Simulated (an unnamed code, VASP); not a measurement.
# Cross-check of C (C strained to the junction's net) between VASP and the unnamed code

One calculation is typed for both programs; each brings its own data sets. How far apart do they land? Of the first pair: The structure shown is the start of the unnamed-code relaxation below; VASP solves that cell, so the two are compared at the walk's first step.

Main program and level: unnamed code; plane waves, with VASP 6.6.1 beside it; PBE.

### Step 1. Starting point

Symmetry: R-3m, No. 166, trigonal system. Conventional cell: a = 2.542 Å, b = 2.542 Å, c = 6.153 Å, α = 90.00°, β = 90.00°, γ = 120.00°. Nearest to C lie 4 C at 1.54 to 1.55 Å.

### Step 2. The unnamed code: relaxation, PBE

The unnamed code runs on its default PAW (the set named soft_2) files.

The two programs are compared at the cell with which this relaxation starts, whose forces are those of its first step.

input.yaml reads:

```yaml
crystal:
  lattice:
    - [2.542, 0.0, 0.0]
    - [-1.271, 2.2014365764, 0.0]
    - [0.0, 0.0, 6.1531943028]
  atoms:
    - { symbol: C, position: [0.0, 0.0, 0.0] }
    - { symbol: C, position: [0.0, 0.0, 0.25] }
    - { symbol: C, position: [0.3333333333, 0.6666666667, 0.3333333333] }
    - { symbol: C, position: [0.3333333333, 0.6666666667, 0.5833333333] }
    - { symbol: C, position: [0.6666666667, 0.3333333333, 0.6666666667] }
    - { symbol: C, position: [0.6666666667, 0.3333333333, 0.9166666667] }
kpoints:
  mp_grid: { grid: [18, 18, 5] }
scf:
  occupations: { method: fermi_dirac, width: 0.1 }
  max_iter: 150
hamiltonian:
  xc: pbe
relax:
  f_tol: 0.01
  max_steps: 40
  cell: { fix: [a, b, angles] }
```

On the command line:

```
> dft run input.yaml --threads 4 --pin off --max-ram 12288MiB --backend cpu --events-out ev --progress --plain --runs-dir out
```

Numbers of over 12 decimals in the logs are rounded to 6 here.

What it wrote:

```text
Engine: dft, x86_64-unknown-linux-gnu
Pseudopotentials: kind: paw
Pseudopotential: C, paw, valence charge 4, recommended cutoff 420 eV (normal), C.paw
Functional definition: PBE
  parameter kappa = 0.804
  parameter beta = 0.066725
  exchange = pbe_x(kappa = kappa, mu = beta*pi^2/3)
  correlation = pbe_c(beta = beta)
Crystal: 6 atoms, lattice volume = 34.434 Å³
Basis set: ecut = 420 eV, 699 PW (Γ), exchange–correlation on 36×36×90 points (8 copies of the dense FFT grid, shifted against one another)
Bands: 18, of which v1, the nominal top of the filled ones, is band 12 counted from 1 (11 counted from 0)
Symmetry: 36 space group operations
Space group: R-3m (ITA 166), of the structure as read, at distance tolerance 3.3e-5 Å
k-points: 165 of 1620
Non-local potential: C, projectors of the file, l = 0: 2, l = 1: 2, l = 2: 1
PAW form: soft (Blöchl's): semilocal exchange-correlation on the pseudo side does not see the compensation charge
PAW one-centre angular grid: C, 110 points (default); XC on 64 Gauss nodes
Initial density: superposition of atomic densities (neutral atoms: chi_scale 0, normalization atom), corrected by the library's trained network
Initial wavefunctions: pseudopotential atomic-orbital guess
Functional: x = pbe(κ = 0.804, μ = 0.219515), c = pbe(β = 0.066725)
SCF iter   1: F=—  HF=-1504.833475 eV  |F-HF|=—  |Δ(HF+E_count)|=         —  Δρ=1.95e-3  dr2=4.99e-4  ethr=1.77e-3  ⟨swp⟩=5.3  Hψ=14662  notcnv=0
preconditioner: auto → none  [insulator: Δε(μ)=4.143 eV  Ē_g=16.970 eV  σ=0.100 eV  W_gap=1.00  n_scr=4 (ndim 8)  ℏωp=31.0 eV  f_vac=0.000  D(μ)=0.00/eV (n_scr^D=0)  ε∞_Penn≈4.3]
SCF iter   2: F=—  HF=-1504.833356 eV  |F-HF|=—  |Δ(HF+E_count)|=   1.19e-4  Δρ=8.97e-4  dr2=8.03e-5  ethr=2.08e-6  ⟨swp⟩=2.3  Hψ=5933  notcnv=0
SCF iter   3: F=—  HF=-1504.833484 eV  |F-HF|=—  |Δ(HF+E_count)|=   1.28e-4  Δρ=1.06e-4  dr2=6.60e-7  ethr=3.35e-7  ⟨swp⟩=2.1  Hψ=4465  notcnv=0
iter 4 did not close the SCF: its close was put off for the readings that it lacked (scf_convergence_deferred on its scf_iter line)
SCF iter   4: F=-1504.833486 eV  HF=-1504.833486 eV  |F-HF|=8.87e-9  |Δ(HF+E_count)|=   2.88e-6  Δρ=7.04e-6  dr2=5.36e-9  ethr=2.75e-9  ⟨swp⟩=2.0  Hψ=4701  notcnv=0
iter 5 did not close the SCF: its close was put off for the readings that it lacked (scf_convergence_deferred on its scf_iter line)
SCF iter   5: F=-1504.833486 eV  HF=-1504.833486 eV  |F-HF|=5.99e-10  |Δ(HF+E_count)|=   9.20e-9  Δρ=1.88e-6  dr2=3.05e-10  ethr=2.23e-11  ⟨swp⟩=2.0  Hψ=4638  notcnv=0
SCF iter   6: F=-1504.833486 eV  HF=-1504.833486 eV  |F-HF|=1.73e-11  |Δ(HF+E_count)|=  6.34e-10  Δρ=3.52e-7  dr2=1.20e-11  ethr=1.27e-12  ⟨swp⟩=1.0  Hψ=7885  notcnv=0
SCF 1 converged in 6 iterations: F = -1504.833486 eV  dr2 = 1.20e-11
  greatest PAW one-centre occupation: 0.642 electrons in one spin orbital (limit 2), on the C atom at site 5 (counted from 0), in its partial waves of l = 0
relax step   1: F+E_penalty+E_count = -1504.83348644 eV  Δ(F+E_penalty+E_count) = +0.000e0 eV  max|allowed force component| = 3.958e-2 eV/Å  Δτ_max = 0.0000 Å  P = -3.202 GPa  Ω = 34.434 Å³  fix = [a, b, alpha, beta, gamma]  reactions: a -7.586, b -7.586 GPa  (6 SCF iters, dr2 threshold 1.00e-7 eV, accepted)
[...]
relax step   5: F+E_penalty+E_count = -1504.83627481 eV  Δ(F+E_penalty+E_count) = -1.040e-3 eV  max|allowed force component| = 9.539e-4 eV/Å  Δτ_max = 0.0000 Å  P = -5.172 GPa  Ω = 34.592 Å³  fix = [a, b, alpha, beta, gamma]  reactions: a -7.803, b -7.803 GPa  stress off target by 9.17e-2 GPa on what of the cell is left free  SCF on the basis re-selected at this cell (its energy is not comparable with the rows above)  (8 SCF iters)
[...]
relax step   6: F+E_penalty+E_count = -1504.83625888 eV  Δ(F+E_penalty+E_count) = +1.593e-5 eV  max|allowed force component| = 4.963e-6 eV/Å  Δτ_max = 0.0000 Å  P = -5.204 GPa  Ω = 34.595 Å³  energy of the carried Pulay correction = -1.672e-5 eV  fix = [a, b, alpha, beta, gamma]  reactions: a -7.807, b -7.807 GPa  (7 SCF iters, dr2 threshold 2.10e-8 eV, accepted)
[...]
relax step   7: F+E_penalty+E_count = -1504.83626808 eV  Δ(F+E_penalty+E_count) = -9.202e-6 eV  max|allowed force component| = 6.745e-6 eV/Å  Δτ_max = 0.0000 Å  P = -5.204 GPa  Ω = 34.595 Å³  fix = [a, b, alpha, beta, gamma]  reactions: a -7.807, b -7.807 GPa  stress off target by 3.03e-3 GPa on what of the cell is left free  SCF on the basis re-selected at this cell (its energy is not comparable with the rows above)  (6 SCF iters)
basis re-selected at this cell: Δ(F+E_penalty+E_count) = -9.202e-6 eV, ΔP = +0.000 GPa vs the last step (what re-selecting the basis moved, of the pressure what is left beyond the Pulay correction that the steps carried, after the strain that the cell walked since its last selection, with what the two solves' SCF thresholds leave and, on support functions, any second-order correction that the steps lacked; it is no m [...]
SCF converged after 6 iterations
Free energy (F): -1504.836268 eV
Harris-Foulkes:  -1504.836268 eV  (|F-HF|=4.55e-13)
Internal energy: -1504.836268 eV  (E = F + TS)
E sigma→0 (E₀):  -1504.836268 eV
Fermi energy:    15.060168 eV
--- Per-component energies (eV) ---
  E_band       = 99.462056
  E_kinetic    = 550.236470
  E_local      = -370.822672  (includes V_loc(G=0)·N_el)
  E_nonlocal   = 159.367245
  E_hartree    = 81.005679
  E_xc         = -291.415223
  E_vxc        = -361.715943  (∫ρ·V_xc dr)
  E_paw        = -595.036236  (= ΣΔE_a)
  E_vpaw       = -39.614458  (= ΣTr[D̂ρ^β])
  E_aug_tail   = 0.000055  (compensation charges beyond the density's cutoff)
  E_ewald      = -1038.171587
  E_smearing   = -0.000000  (= −TS)
  E_closure    = -0.000000  (closes the sum)
  Σ components = -1504.836268   (vs F -1504.836268, Δ=0.00e0)
--- Forces (eV/Å), atoms counted from 1 ---
  atom   1  C     -0.00000000     0.00000000     0.00000674
  atom   2  C      0.00000000    -0.00000000    -0.00000674
  atom   3  C      0.00000000     0.00000000     0.00000674
  atom   4  C     -0.00000000    -0.00000000    -0.00000674
  atom   5  C      0.00000000     0.00000000     0.00000674
  atom   6  C      0.00000000    -0.00000000    -0.00000674
  max |Σ_I F_I| component: 7.40e-17 eV/Å
--- Stress (GPa, compression-positive) ---
       -7.806836      -0.000000       0.000000
       -0.000000      -7.806836      -0.000000
        0.000000      -0.000000       0.003034
  P = ⅓ Tr σ = -5.2035 GPa (-52.035 kbar)
--- Relaxed structure (5 steps of the walk, 5 accepted, 2 SCFs on fresh bases) ---
  F+E_penalty+E_count = -1504.83626808 eV   max|allowed force component| = 6.745e-6 eV/Å   (the final SCF, on the basis selected at the relaxed cell)
  cell:  # Å, volume = 34.5948 Å³
    - [2.542000, 0, 0]
    - [-1.271000, 2.201437, 0]
    - [0, 0, 6.182007]
  atoms:
    - { symbol: C, position: [0, 0, -4.4073246953403876e-5] }
    - { symbol: C, position: [0, 0, 0.250044] }
    - { symbol: C, position: [0.333333, 0.666667, 0.333289] }
    - { symbol: C, position: [0.333333, 0.666667, 0.583377] }
    - { symbol: C, position: [0.666667, 0.333333, 0.666623] }
    - { symbol: C, position: [0.666667, 0.333333, 0.916711] }
```

Run time: 9.6 s. Hardware: 4 threads of Intel Xeon Platinum 8375C at 2.90GHz (Ice Lake), shared host; peak memory 0.45 GiB.

In the SCF lines HF is the Harris–Foulkes energy and dr2 the Hartree energy of the density residual, in eV; the loop may stop once dr2 is under the threshold and the program's other checks hold. Hψ counts applications of the Hamiltonian.

### Step 3. VASP: single point, PBE, start cell, pair 1

The same cell, functional, mesh and smearing now go to VASP, with its own data sets.

Lines of VASP's logs that name or quote its potential files are left out.

INCAR reads:

```
SYSTEM = C
PREC = Accurate
ENCUT = 520
EDIFF = 1E-06
NELM = 120
ISMEAR = -1
SIGMA = 0.1
LREAL = .FALSE.
ALGO = Normal
GGA = PE
NBANDS = 18
LORBIT = 11
LWAVE = .FALSE.
LCHARG = .FALSE.
ISIF = 2
LASPH = .TRUE.
GGA_COMPAT = .FALSE.
EFERMI = MIDGAP
KPAR = 2
```

POSCAR reads:

```
C
1.0
    2.5420000000      0.0000000000      0.0000000000
   -1.2710000000      2.2014370000      0.0000000000
    0.0000000000      0.0000000000      6.1531940000
C
6
Direct
    0.9999999243      0.9999998486      0.0000000542
    0.9999999243      0.9999998486      0.2500000271
    0.3333332576      0.6666665152      0.3333333875
    0.3333332576      0.6666665152      0.5833333604
    0.6666665910      0.3333331819      0.6666667208
    0.6666665910      0.3333331819      0.9166666938
```

KPOINTS reads:

```
Automatic mesh
0
Gamma
18 18 5
0 0 0
```

The projector-augmented-wave data sets are C (PBE family, release 64).

On the command line:

```
> mpirun -np 2 vasp_std
```

What it wrote:

```text
[banner, memory and clock lines left out]
running    2 mpi-ranks, on    1 nodes
 distrk:  each k-point on    1 cores,    2 groups
 distr:  one band on    1 cores,    1 groups

 POSCAR found type information on POSCAR C
 POSCAR found :  1 types and       6 ions
 LDA part: xc-table for (Slater+PW92), standard interpolation
 POSCAR, INCAR and KPOINTS ok, starting setup
 FFT: planning ... GRIDC
 FFT: planning ... GRID_SOFT
 FFT: planning ... GRID
 WAVECAR not read
 entering main loop
       N       E                     dE             d eps       ncg     rms          rms(c)
DAV:   1     0.544390048340E+02    0.54439E+02   -0.13447E+04  5940   0.131E+03
DAV:   2    -0.531451641179E+02   -0.10758E+03   -0.10336E+03  7640   0.231E+02
DAV:   3    -0.563739910171E+02   -0.32288E+01   -0.32182E+01  8302   0.399E+01
DAV:   4    -0.563951468172E+02   -0.21156E-01   -0.21132E-01  8370   0.334E+00
DAV:   5    -0.563954023737E+02   -0.25556E-03   -0.25545E-03  8192   0.328E-01    0.948E+00
DAV:   6    -0.550069766744E+02    0.13884E+01   -0.95253E-01  6734   0.634E+00    0.567E+00
DAV:   7    -0.545413810080E+02    0.46560E+00   -0.11408E+00  7130   0.713E+00    0.122E+00
DAV:   8    -0.545446956530E+02   -0.33146E-02   -0.22214E-02  8084   0.103E+00    0.668E-02
DAV:   9    -0.545448050482E+02   -0.10940E-03   -0.29115E-04  8102   0.130E-01    0.285E-02
DAV:  10    -0.545448623228E+02   -0.57275E-04   -0.55481E-05  7738   0.659E-02    0.632E-03
DAV:  11    -0.545448618829E+02    0.43988E-06   -0.35748E-07  7290   0.480E-03
   1 F= -.54544862E+02 E0= -.54544862E+02  d E =-.875597E-10
```

(Part 1 of 2 ends here.)

[Lines on the potential files, build, host, timing and source positions are cut from VASP's logs without a mark.]

[Logs are printed without paths, hosts, clocks, repeated set-up lines and the standing remarks that a program may print on its own settings, such as how far it seeks lower states.]

[Hosts, paths, dates, database ids (printed as entryN), source tags and the programs' standing remarks are cut or masked in the printed files.]

[VASP runs that did not converge can be left out without a line of their own.]
